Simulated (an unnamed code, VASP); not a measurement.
# H13C9NO2 (ionic liquid ethylpyridinium acetate at 400 K): VASP beside the unnamed code, part 2 of 2

Aim: how closely do two programs agree when they are given the same cell, functional and k mesh? The cell is taken from a series of runs on this material, whose earlier steps may have relaxed, scaled, displaced or heated it; both programs get it as it stands.

VASP 6.6.1 and the unnamed code.

So far. Step 2 (VASP: single point, r2SCAN with D3(BJ)): The run ends at a pressure of -0.55 GPa, with forces up to 5.1 eV/Å.

## (3) the unnamed code: single point, r2SCAN with D3(BJ)

Level of this step: the unnamed code beside VASP: Kohn-Sham DFT, plane waves, r2SCAN with D3(BJ) (unnamed code).

The unnamed code runs on its default PAW (the set named soft_2) files.

The same cell, functional and mesh now go to the unnamed code, which takes its cutoff from its data sets.

input.yaml

```yaml
crystal:
  lattice:
    - [13.25922, 0.0, 0.0]
    - [0.0, 13.25922, 0.0]
    - [0.0, 0.0, 13.25922]
  atoms:
    - { symbol: C, position: [0.45781, 0.29339, 0.3421] }
    - { symbol: C, position: [0.45177, 0.41025, 0.34238] }
    - { symbol: "N", position: [0.56184, 0.44798, 0.36074] }
    - { symbol: C, position: [0.6214, 0.48763, 0.29267] }
    - { symbol: C, position: [0.70125, 0.5378, 0.32655] }
    - { symbol: C, position: [0.73462, 0.54007, 0.4252] }
    - { symbol: C, position: [0.6714, 0.49682, 0.49804] }
    - { symbol: C, position: [0.58875, 0.44669, 0.45957] }
    - { symbol: H, position: [0.5032, 0.27099, 0.39783] }
    - { symbol: H, position: [0.38076, 0.26851, 0.35039] }
    - { symbol: H, position: [0.48646, 0.26531, 0.27005] }
    - { symbol: H, position: [0.40932, 0.43494, 0.40314] }
    - { symbol: H, position: [0.42404, 0.45397, 0.27919] }
    - { symbol: H, position: [0.60127, 0.4919, 0.21632] }
    - { symbol: H, position: [0.74174, 0.58648, 0.27595] }
    - { symbol: H, position: [0.80377, 0.58469, 0.44077] }
    - { symbol: H, position: [0.68229, 0.48065, 0.5796] }
    - { symbol: H, position: [0.52295, 0.42, 0.50601] }
    - { symbol: C, position: [0.44688, 0.45803, 0.03893] }
    - { symbol: C, position: [0.47604, 0.57033, 0.03399] }
    - { symbol: "N", position: [0.38442, 0.62816, 0.99311] }
    - { symbol: C, position: [0.38625, 0.68803, 0.9104] }
    - { symbol: C, position: [0.29669, 0.73099, 0.87837] }
    - { symbol: C, position: [0.21235, 0.72277, 0.93514] }
    - { symbol: C, position: [0.2108, 0.66725, 0.02442] }
    - { symbol: C, position: [0.29994, 0.61981, 0.0487] }
    - { symbol: H, position: [0.51229, 0.41319, 0.06843] }
    - { symbol: H, position: [0.39287, 0.4381, 0.09359] }
    - { symbol: H, position: [0.43197, 0.41891, 0.9679] }
    - { symbol: H, position: [0.5457, 0.58754, 0.98775] }
    - { symbol: H, position: [0.48677, 0.59897, 0.10981] }
    - { symbol: H, position: [0.4553, 0.69974, 0.87354] }
    - { symbol: H, position: [0.30118, 0.7887, 0.8254] }
    - { symbol: H, position: [0.14861, 0.76764, 0.90536] }
    - { symbol: H, position: [0.14523, 0.65396, 0.06795] }
    - { symbol: H, position: [0.29731, 0.56158, 0.10751] }
    - { symbol: C, position: [0.07276, 0.62805, 0.62834] }
    - { symbol: C, position: [0.10707, 0.55229, 0.554] }
    - { symbol: "N", position: [0.04238, 0.45731, 0.55642] }
    - { symbol: C, position: [0.96083, 0.44279, 0.49675] }
    - { symbol: C, position: [0.91578, 0.34913, 0.49668] }
    - { symbol: C, position: [0.95358, 0.27503, 0.55892] }
    - { symbol: C, position: [0.02948, 0.29283, 0.62688] }
    - { symbol: C, position: [0.06907, 0.39408, 0.63196] }
    - { symbol: H, position: [0.05907, 0.59242, 0.7035] }
    - { symbol: H, position: [0.12551, 0.68998, 0.63798] }
    - { symbol: H, position: [0.00528, 0.66115, 0.60586] }
    - { symbol: H, position: [0.18244, 0.51114, 0.57462] }
    - { symbol: H, position: [0.11668, 0.57741, 0.47735] }
    - { symbol: H, position: [0.94109, 0.50301, 0.44893] }
    - { symbol: H, position: [0.85037, 0.34081, 0.4469] }
    - { symbol: H, position: [0.91522, 0.2035, 0.54516] }
    - { symbol: H, position: [0.05136, 0.2385, 0.68724] }
    - { symbol: H, position: [0.12261, 0.41417, 0.69037] }
    - { symbol: C, position: [0.3974, 0.91748, 0.63852] }
    - { symbol: C, position: [0.42775, 0.01086, 0.57975] }
    - { symbol: "N", position: [0.33879, 0.06787, 0.53421] }
    - { symbol: C, position: [0.27953, 0.01652, 0.46652] }
    - { symbol: C, position: [0.1992, 0.06802, 0.42649] }
    - { symbol: C, position: [0.17771, 0.1628, 0.46328] }
    - { symbol: C, position: [0.24829, 0.21518, 0.52374] }
    - { symbol: C, position: [0.32538, 0.16285, 0.56571] }
    - { symbol: H, position: [0.36844, 0.85304, 0.59745] }
    - { symbol: H, position: [0.4671, 0.8911, 0.65799] }
    - { symbol: H, position: [0.35509, 0.93584, 0.70594] }
    - { symbol: H, position: [0.48359, 0.99279, 0.51422] }
    - { symbol: H, position: [0.45514, 0.06838, 0.63073] }
    - { symbol: H, position: [0.30373, 0.93593, 0.43934] }
    - { symbol: H, position: [0.14767, 0.02363, 0.37958] }
    - { symbol: H, position: [0.11743, 0.20814, 0.43065] }
    - { symbol: H, position: [0.24264, 0.29439, 0.55412] }
    - { symbol: H, position: [0.3812, 0.19218, 0.61499] }
    - { symbol: C, position: [0.31357, 0.10785, 0.84294] }
    - { symbol: C, position: [0.21554, 0.14329, 0.88264] }
    - { symbol: "N", position: [0.19295, 0.10225, 0.98038] }
    - { symbol: C, position: [0.15257, 0.0125, 0.97472] }
    - { symbol: C, position: [0.14869, 0.95041, 0.05731] }
    - { symbol: C, position: [0.18115, 0.99051, 0.15364] }
    - { symbol: C, position: [0.20779, 0.09353, 0.1535] }
    - { symbol: C, position: [0.21542, 0.14758, 0.06898] }
    - { symbol: H, position: [0.32679, 0.1252, 0.76187] }
    - { symbol: H, position: [0.37206, 0.14529, 0.89187] }
    - { symbol: H, position: [0.31255, 0.02455, 0.84946] }
    - { symbol: H, position: [0.16169, 0.1113, 0.82925] }
    - { symbol: H, position: [0.20431, 0.2251, 0.87875] }
    - { symbol: H, position: [0.13072, 0.98902, 0.8937] }
    - { symbol: H, position: [0.1271, 0.87011, 0.04846] }
    - { symbol: H, position: [0.17781, 0.94182, 0.22123] }
    - { symbol: H, position: [0.21544, 0.14358, 0.22042] }
    - { symbol: H, position: [0.2305, 0.22829, 0.06404] }
    - { symbol: C, position: [0.47439, 0.0585, 0.19117] }
    - { symbol: C, position: [0.45145, 0.94684, 0.19778] }
    - { symbol: "N", position: [0.5458, 0.88222, 0.21151] }
    - { symbol: C, position: [0.57866, 0.81483, 0.14668] }
    - { symbol: C, position: [0.67723, 0.76843, 0.16155] }
    - { symbol: C, position: [0.73434, 0.8003, 0.24243] }
    - { symbol: C, position: [0.69262, 0.8636, 0.31178] }
    - { symbol: C, position: [0.59792, 0.90264, 0.29741] }
    - { symbol: H, position: [0.54679, 0.08018, 0.15777] }
    - { symbol: H, position: [0.41166, 0.10529, 0.15445] }
    - { symbol: H, position: [0.48437, 0.09271, 0.26684] }
    - { symbol: H, position: [0.42064, 0.92373, 0.13034] }
    - { symbol: H, position: [0.40399, 0.92628, 0.26369] }
    - { symbol: H, position: [0.54401, 0.80611, 0.06984] }
    - { symbol: H, position: [0.69449, 0.70412, 0.10988] }
    - { symbol: H, position: [0.81245, 0.77165, 0.24725] }
    - { symbol: H, position: [0.73177, 0.87616, 0.38213] }
    - { symbol: H, position: [0.56708, 0.95556, 0.35398] }
    - { symbol: C, position: [0.01274, 0.26677, 0.08192] }
    - { symbol: C, position: [0.95547, 0.22248, 0.17067] }
    - { symbol: "N", position: [0.88832, 0.13982, 0.13071] }
    - { symbol: C, position: [0.91884, 0.04081, 0.13267] }
    - { symbol: C, position: [0.85504, 0.96811, 0.0888] }
    - { symbol: C, position: [0.76228, 0.0, 0.05458] }
    - { symbol: C, position: [0.74194, 0.10445, 0.05072] }
    - { symbol: C, position: [0.80261, 0.17355, 0.09295] }
    - { symbol: H, position: [0.04007, 0.2012, 0.04587] }
    - { symbol: H, position: [0.96074, 0.2965, 0.02384] }
    - { symbol: H, position: [0.06569, 0.32229, 0.10864] }
    - { symbol: H, position: [0.90108, 0.27124, 0.20531] }
    - { symbol: H, position: [0.99987, 0.19091, 0.23141] }
    - { symbol: H, position: [0.98698, 0.02351, 0.16825] }
    - { symbol: H, position: [0.87061, 0.89336, 0.10459] }
    - { symbol: H, position: [0.70289, 0.94772, 0.0172] }
    - { symbol: H, position: [0.66718, 0.12731, 0.02672] }
    - { symbol: H, position: [0.7858, 0.25531, 0.08734] }
    - { symbol: C, position: [0.84999, 0.77592, 0.87378] }
    - { symbol: C, position: [0.8337, 0.69103, 0.80388] }
    - { symbol: "N", position: [0.76516, 0.72569, 0.7255] }
    - { symbol: C, position: [0.81061, 0.77105, 0.64664] }
    - { symbol: C, position: [0.757, 0.79095, 0.56046] }
    - { symbol: C, position: [0.65549, 0.76828, 0.56016] }
    - { symbol: C, position: [0.61093, 0.72245, 0.64635] }
    - { symbol: C, position: [0.67154, 0.69548, 0.72532] }
    - { symbol: H, position: [0.8691, 0.8471, 0.83582] }
    - { symbol: H, position: [0.79102, 0.79155, 0.92907] }
    - { symbol: H, position: [0.91842, 0.7646, 0.92269] }
    - { symbol: H, position: [0.79032, 0.62337, 0.83421] }
    - { symbol: H, position: [0.90755, 0.66208, 0.77774] }
    - { symbol: H, position: [0.8925, 0.7847, 0.6539] }
    - { symbol: H, position: [0.80332, 0.81727, 0.49397] }
    - { symbol: H, position: [0.60826, 0.79223, 0.49941] }
    - { symbol: H, position: [0.5302, 0.69798, 0.63994] }
    - { symbol: H, position: [0.64172, 0.64248, 0.77917] }
    - { symbol: C, position: [0.61663, 0.3433, 0.85163] }
    - { symbol: C, position: [0.68711, 0.3405, 0.75871] }
    - { symbol: "N", position: [0.74456, 0.24484, 0.74837] }
    - { symbol: C, position: [0.83461, 0.23625, 0.79221] }
    - { symbol: C, position: [0.88313, 0.14139, 0.78216] }
    - { symbol: C, position: [0.8351, 0.06348, 0.72869] }
    - { symbol: C, position: [0.74203, 0.08164, 0.67884] }
    - { symbol: C, position: [0.69398, 0.17225, 0.69332] }
    - { symbol: H, position: [0.53591, 0.31171, 0.83464] }
    - { symbol: H, position: [0.65135, 0.30906, 0.91475] }
    - { symbol: H, position: [0.61162, 0.42266, 0.87235] }
    - { symbol: H, position: [0.74118, 0.40303, 0.76088] }
    - { symbol: H, position: [0.64236, 0.34512, 0.69112] }
    - { symbol: H, position: [0.86669, 0.30134, 0.83303] }
    - { symbol: H, position: [0.95975, 0.13861, 0.80758] }
    - { symbol: H, position: [0.88326, 0.99834, 0.72882] }
    - { symbol: H, position: [0.70696, 0.02009, 0.63574] }
    - { symbol: H, position: [0.61779, 0.18455, 0.67397] }
    - { symbol: C, position: [0.08567, 0.73262, 0.28006] }
    - { symbol: C, position: [0.99673, 0.7765, 0.33524] }
    - { symbol: O, position: [0.93851, 0.71646, 0.37212] }
    - { symbol: O, position: [0.98621, 0.87325, 0.3344] }
    - { symbol: H, position: [0.15761, 0.76964, 0.27848] }
    - { symbol: H, position: [0.10655, 0.66012, 0.29253] }
    - { symbol: H, position: [0.07307, 0.74509, 0.201] }
    - { symbol: C, position: [0.0577, 0.92311, 0.57688] }
    - { symbol: C, position: [0.08579, 0.93814, 0.69085] }
    - { symbol: O, position: [0.04924, 0.87704, 0.75846] }
    - { symbol: O, position: [0.14904, 0.00608, 0.70813] }
    - { symbol: H, position: [0.015, 0.99008, 0.55471] }
    - { symbol: H, position: [0.12041, 0.91345, 0.52464] }
    - { symbol: H, position: [0.0079, 0.85836, 0.56322] }
    - { symbol: C, position: [0.36353, 0.50713, 0.75219] }
    - { symbol: C, position: [0.46208, 0.45694, 0.71465] }
    - { symbol: O, position: [0.54499, 0.5042, 0.72218] }
    - { symbol: O, position: [0.4531, 0.37041, 0.68093] }
    - { symbol: H, position: [0.35151, 0.58566, 0.7172] }
    - { symbol: H, position: [0.2929, 0.47004, 0.71219] }
    - { symbol: H, position: [0.37008, 0.5113, 0.83623] }
    - { symbol: C, position: [0.71213, 0.14706, 0.32583] }
    - { symbol: C, position: [0.67245, 0.14557, 0.43681] }
    - { symbol: O, position: [0.70755, 0.21259, 0.49095] }
    - { symbol: O, position: [0.60994, 0.0826, 0.46661] }
    - { symbol: H, position: [0.66276, 0.21353, 0.29686] }
    - { symbol: H, position: [0.78524, 0.17907, 0.31198] }
    - { symbol: H, position: [0.69091, 0.08864, 0.27167] }
    - { symbol: C, position: [0.58969, 0.01779, 0.84413] }
    - { symbol: C, position: [0.54111, 0.93817, 0.92297] }
    - { symbol: O, position: [0.49521, 0.97433, 0.99382] }
    - { symbol: O, position: [0.55823, 0.84236, 0.90872] }
    - { symbol: H, position: [0.66794, 0.02088, 0.86087] }
    - { symbol: H, position: [0.58547, 0.9806, 0.76623] }
    - { symbol: H, position: [0.54819, 0.0898, 0.84948] }
    - { symbol: C, position: [0.354, 0.65367, 0.38627] }
    - { symbol: C, position: [0.37279, 0.74833, 0.32592] }
    - { symbol: O, position: [0.35145, 0.75002, 0.23518] }
    - { symbol: O, position: [0.41147, 0.81631, 0.38029] }
    - { symbol: H, position: [0.33254, 0.67247, 0.46] }
    - { symbol: H, position: [0.29841, 0.60319, 0.34982] }
    - { symbol: H, position: [0.42613, 0.61339, 0.39205] }
    - { symbol: C, position: [0.16642, 0.45199, 0.94331] }
    - { symbol: C, position: [0.09447, 0.4058, 0.85585] }
    - { symbol: O, position: [0.03832, 0.469, 0.8119] }
    - { symbol: O, position: [0.08592, 0.31358, 0.84609] }
    - { symbol: H, position: [0.11807, 0.50581, 0.98396] }
    - { symbol: H, position: [0.2119, 0.40367, 0.99271] }
    - { symbol: H, position: [0.21699, 0.49837, 0.9023] }
    - { symbol: C, position: [0.09364, 0.45232, 0.25694] }
    - { symbol: C, position: [0.17942, 0.39396, 0.30435] }
    - { symbol: O, position: [0.20165, 0.41048, 0.39665] }
    - { symbol: O, position: [0.21604, 0.32153, 0.25146] }
    - { symbol: H, position: [0.03964, 0.40221, 0.22245] }
    - { symbol: H, position: [0.05061, 0.50473, 0.30667] }
    - { symbol: H, position: [0.12072, 0.49507, 0.19774] }
    - { symbol: C, position: [0.87259, 0.57397, 0.03808] }
    - { symbol: C, position: [0.77889, 0.5081, 0.0539] }
    - { symbol: O, position: [0.69896, 0.5526, 0.08057] }
    - { symbol: O, position: [0.76776, 0.41435, 0.02646] }
    - { symbol: H, position: [0.8486, 0.65021, 0.05448] }
    - { symbol: H, position: [0.94403, 0.54628, 0.07144] }
    - { symbol: H, position: [0.89556, 0.55716, 0.96231] }
kpoints:
  mp_grid: { grid: [1, 1, 1] }
hamiltonian:
  xc: r2scan
  dispersion: d3bj
scf:
  occupations: { method: fixed }
output:
  forces: true
  stress: true
  populations: intrinsic
  dos:
    method: { smearing: { sigma: 0.15 } }
    de: 0.1
    projected: { site_lists: { C: [C], H: [H], "N": ["N"], O: [O] } }
  eigenvalues: true
  write_density: true
  write_potential: true
  volumetric_format: npy
```

On the command line:

```bash
$ dft run input.yaml --threads 4 --pin off --max-ram 8192MiB --backend cpu --events-out ev --progress --plain --runs-dir out
```

Numbers of over 12 decimals in the logs are rounded to 6 here.

Output:

```text
Warning: the engine holds no damping parameters fitted to this dispersion correction and functional, so the run takes those fitted to r2scan beside the three-body term, which d3bj leaves out (hamiltonian.dispersion, under Limitations)
Engine: dft, aarch64-unknown-linux-gnu
Pseudopotentials: kind: paw
Pseudopotential: C, paw, valence charge 4, recommended cutoff 500 eV (meta_gga), C.paw
Pseudopotential: N, paw, valence charge 5, recommended cutoff 500 eV (meta_gga), N.paw
Pseudopotential: H, paw, valence charge 1, recommended cutoff 500 eV (meta_gga), H.paw
Pseudopotential: O, paw, valence charge 6, recommended cutoff 500 eV (meta_gga), O.paw
Functional definition: r2SCAN
  parameter k0 = 0.174
  parameter k1 = 0.065
  parameter a1 = 4.9479
  exchange = r2scan_x(k0 = k0, k1 = k1, a1 = a1)
  correlation = r2scan_c
Crystal: 225 atoms, lattice volume = 2331.063 Å³
Basis set: ecut = 500 eV, 59085 PW (Γ), exchange–correlation on 400×400×400 points (64 copies of the dense FFT grid, shifted against one another)
Bands: 522, of which v1, the nominal top of the filled ones, is band 297 counted from 1 (296 counted from 0)
Symmetry: 1 space group operations
Space group: P1 (ITA 1), of the structure as read, at distance tolerance 1.3e-4 Å
k-points: 1
Non-local potential: C, projectors of the file, l = 0: 2, l = 1: 2, l = 2: 1
Non-local potential: N, projectors of the file, l = 0: 2, l = 1: 2, l = 2: 1
Non-local potential: H, projectors of the file, l = 0: 2, l = 1: 1
Non-local potential: O, projectors of the file, l = 0: 2, l = 1: 2, l = 2: 1
PAW form: soft (Blöchl's): semilocal exchange-correlation on the pseudo side does not see the compensation charge
PAW frozen core: C, regenerated for the run's functional (the file was generated under x = pbe(κ = 0.804, μ = 0.219515), c = pbe(β = 0.066725))
PAW frozen core: N, regenerated for the run's functional (the file was generated under x = pbe(κ = 0.804, μ = 0.219515), c = pbe(β = 0.066725))
PAW frozen core: O, regenerated for the run's functional (the file was generated under x = pbe(κ = 0.804, μ = 0.219515), c = pbe(β = 0.066725))
PAW one-centre angular grid: C, 302 points (default); XC on 239 of its mesh's 2573 points in the sphere
PAW one-centre angular grid: N, 302 points (default); XC on 160 Gauss nodes
PAW one-centre angular grid: H, 302 points (default); XC on 160 Gauss nodes
PAW one-centre angular grid: O, 302 points (default); XC on 160 Gauss nodes
Initial density: superposition of atomic densities (neutral atoms: chi_scale 0, normalization atom), corrected by the library's trained network
Initial wavefunctions: pseudopotential atomic-orbital guess
Functional: x = r2scan, c = r2scan; τ floored in thin density (d = 2e-4 eV/Å³)
SCF iter   1: F=—  HF=-35948.632199 eV  |F-HF|=—  |Δ(HF+E_count)|=         —  Δρ=1.12e-2  dr2=5.48e0  dr2_τ=2.04e1  ethr=1.77e-3  ⟨swp⟩=5.0  Hψ=1847  notcnv=0  defer=222
preconditioner: auto → Resta (q_TF=auto, 2.172 Å⁻¹)  ε∞=2.4  [insulator: Δε(μ)=2.541 eV  Ē_g=15.624 eV  n_scr=436 (ndim 8)  ℏωp=18.2 eV  f_vac=0.216  ε∞_Penn≈2.4]
SCF iter   2: F=—  HF=-35944.924934 eV  |F-HF|=—  |Δ(HF+E_count)|=    3.71e0  Δρ=5.75e-3  dr2=9.58e-1  dr2_τ=1.04e-1  ethr=9.22e-4  ⟨swp⟩=2.0  Hψ=883  notcnv=0  defer=222
SCF iter   3: F=—  HF=-35944.610280 eV  |F-HF|=—  |Δ(HF+E_count)|=   3.15e-1  Δρ=2.46e-3  dr2=2.23e-1  dr2_τ=1.81e-2  ethr=1.61e-4  ⟨swp⟩=2.0  Hψ=892  notcnv=0  defer=217
SCF iter   4: F=—  HF=-35944.548996 eV  |F-HF|=—  |Δ(HF+E_count)|=   6.13e-2  Δρ=1.13e-3  dr2=3.17e-2  dr2_τ=3.74e-3  ethr=3.75e-5  ⟨swp⟩=2.0  Hψ=599  notcnv=0  defer=223
SCF iter   5: F=—  HF=-35944.550642 eV  |F-HF|=—  |Δ(HF+E_count)|=   1.65e-3  Δρ=6.13e-4  dr2=8.49e-3  dr2_τ=1.09e-3  ethr=5.34e-6  ⟨swp⟩=3.0  Hψ=895  notcnv=0  defer=223
SCF iter   6: F=—  HF=-35944.550411 eV  |F-HF|=—  |Δ(HF+E_count)|=   2.32e-4  Δρ=2.28e-4  dr2=1.06e-3  dr2_τ=1.21e-4  ethr=1.43e-6  ⟨swp⟩=3.0  Hψ=615  notcnv=0  defer=218
SCF iter   7: F=—  HF=-35944.551019 eV  |F-HF|=—  |Δ(HF+E_count)|=   6.08e-4  Δρ=7.47e-5  dr2=1.50e-4  dr2_τ=1.78e-5  ethr=1.79e-7  ⟨swp⟩=3.0  Hψ=598  notcnv=0  defer=218
SCF iter   8: F=—  HF=-35944.551098 eV  |F-HF|=—  |Δ(HF+E_count)|=   7.88e-5  Δρ=2.12e-5  dr2=1.24e-5  dr2_τ=1.07e-6  ethr=2.53e-8  ⟨swp⟩=2.0  Hψ=588  notcnv=0  defer=216
SCF iter   9: F=—  HF=-35944.547894 eV  |F-HF|=—  |Δ(HF+E_count)|=   3.20e-3  Δρ=1.35e-5  dr2=4.15e-6  dr2_τ=5.21e-7  ethr=2.08e-9  ⟨swp⟩=2.0  Hψ=597  notcnv=0  defer=216
SCF iter  10: F=—  HF=-35944.547895 eV  |F-HF|=—  |Δ(HF+E_count)|=   1.07e-6  Δρ=5.72e-6  dr2=7.60e-7  dr2_τ=9.55e-8  ethr=6.99e-10  ⟨swp⟩=3.0  Hψ=615  notcnv=0  defer=216
SCF iter  11: F=—  HF=-35944.547895 eV  |F-HF|=—  |Δ(HF+E_count)|=   7.16e-7  Δρ=2.06e-6  dr2=1.16e-7  dr2_τ=1.55e-8  ethr=1.28e-10  ⟨swp⟩=3.0  Hψ=599  notcnv=0  defer=216
[...]
--- intrinsic populations: 225 sites ---
  site symbol       q [e]
     0      C      4.5477
     1      C      4.2065
     2      N      4.9783
     3      C      4.0343
     4      C      4.1682
     5      C      4.1169
     6      C      4.1542
     7      C      4.0084
     8      H      0.7849
     9      H      0.7832
    10      H      0.8251
    11      H      0.7717
    12      H      0.8068
    13      H      0.7664
    14      H      0.7780
    15      H      0.7928
    16      H      0.7813
    17      H      0.7851
    18      C      4.5422
    19      C      4.1997
    20      N      4.9823
    21      C      4.0086
    22      C      4.1867
    23      C      4.1120
[...]
217      H      0.8093
   218      C      4.6102
   219      C      3.4603
   220      O      6.6600
   221      O      6.6962
   222      H      0.8241
   223      H      0.8164
   224      H      0.7882
  spilling = 0.000000 (of n_electrons = 594.000000)
```

The job ended after 2.6 min (4 threads of Arm Neoverse V1, shared host; peak memory 6.5 GiB).

## (4) Comparison

Known differences besides the potentials themselves: VASP keeps PBE cores, the unnamed code makes them for the functional; fixed occupations in the unnamed code, narrow Gaussian smearing in VASP; the cutoff is 500 eV in the unnamed code and 660 eV in VASP (PREC = Accurate, projectors in real space). Total energies have different zeros and are not compared.

The two programs side by side:

```
              quantity  unnamed  VASP  difference
        pressure (GPa)   -0.82  -0.55       -0.27
gap on the k mesh (eV)   0.965  0.973      -0.008
```

Forces on 9 of the 225 atoms, those with the largest forces and the largest differences (eV/Å; atoms numbered as in POSCAR):

```csv
atom,"unnamed code x, y, z","VASP x, y, z"
C1,"-2.593, 2.387, -3.738","-2.594, 2.411, -3.739"
C4,"3.160, 1.829, 0.017","3.178, 1.839, 0.003"
C65,"1.463, 3.147, -0.694","1.845, 3.179, -0.907"
C70,"-2.705, 2.037, -0.840","-2.711, 2.016, -0.793"
C81,"-2.476, -2.476, -0.985","-2.088, -2.359, -1.002"
H91,"2.164, -1.279, 3.006","2.202, -1.296, 3.053"
O208,"-2.215, -2.086, 1.519","-2.579, -2.467, 1.750"
O214,"0.920, 1.675, 0.594","1.115, 2.038, 0.882"
O216,"-0.755, 0.736, 0.958","-1.037, 0.957, 1.394"
```

The forces differ by 91 meV/Å r.m.s., which is 8.6 % of the r.m.s. force of 1.050 eV/Å (both taken over all components). A gap on the mesh is an upper bound, since the band edges may lie between its points.

## (5) Outcome

* r.m.s. force difference (single point, r2SCAN with D3(BJ)): 8.6 % of the r.m.s. force

In words: The r.m.s. force difference is 8.6 % of the r.m.s. force (single point, r2SCAN with D3(BJ)), beyond the 3 % picked in this series as the mark of a large difference. What causes the difference of the single point, r2SCAN with D3(BJ) pair stays open here. How closely two codes agree says nothing of how well the functional describes the real material.

[Lines on the potential files, build, host, timing and source positions are cut from VASP's logs without a mark.]

[Logs are printed without paths, hosts, clocks, repeated set-up lines and the standing remarks that a program may print on its own settings, such as how far it seeks lower states.]

[Hosts, paths, dates, database ids (printed as entryN), source tags and the programs' standing remarks are cut or masked in the printed files.]

[VASP runs that did not converge can be left out without a line of their own.]
